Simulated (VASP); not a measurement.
Here is a VASP 6.6.1 calculation.

The input INCAR:

```
PREC = Accurate
ENCUT = 520
EDIFF = 1E-7
ISMEAR = 1
SIGMA = 0.15
LREAL = F
LASPH = T
NELM = 100
ALGO = Normal
ISIF = 2
LWAVE = F
LCHARG = T
GGA = PE
LELF = T
LVHAR = T
NBANDS = 50
```

The input KPOINTS:

```
regular mesh
0
Gamma
  4 4 1
```

File POSCAR:

```
BaZnBiB
1.0
   -3.9424370000     -0.0259140000      0.0948000000
   -1.9487740000      3.2935520000      0.0757680000
    0.4160410000     -0.1437580000    -16.6519510000
Bi Ba B Zn
2 2 2 2
Direct
    0.7371871709      0.5943406776      0.9315130911
    0.3951668659      0.2641005035      0.7889118330
    0.8680036715      0.1963515610      0.1141128096
    0.8776792176      0.1943160076      0.4454200547
    0.5452246850      0.8495660486      0.5957999288
    0.1859452396      0.5169707556      0.2856222342
    0.5314721949      0.8384117970      0.2763135292
    0.2014154971      0.5388449066      0.6106389810
```

Potentials or basis: VASP PAW PBE potentials, release 64 (Bi_d, Ba_sv, B, Zn).

The run is started by

```console
$ cat potpaw_PBE.64/Bi_d/POTCAR potpaw_PBE.64/Ba_sv/POTCAR potpaw_PBE.64/B/POTCAR potpaw_PBE.64/Zn/POTCAR > POTCAR
$ mpirun -np 1 vasp_std > vasp.out
```

(1) Estimate the largest force.

(2) Estimate the band gap on the k mesh.

(3) Predict the pressure.

## Answers

(1) 0.940 eV/Å.

(2) none (metal or under the smearing width).

(3) -2.3 GPa.

Caveat: the k mesh is coarse (spacing up to 0.48 Å⁻¹), so the values aren't converged; spin-orbit coupling is left out, which moves the levels of the heavy elements.

Time and hardware: the PBE single point behind this (8 atoms in its input) took 94 s of wall time on one MPI rank of Intel Xeon 6975P-C (Granite Rapids). The host was shared with other jobs.
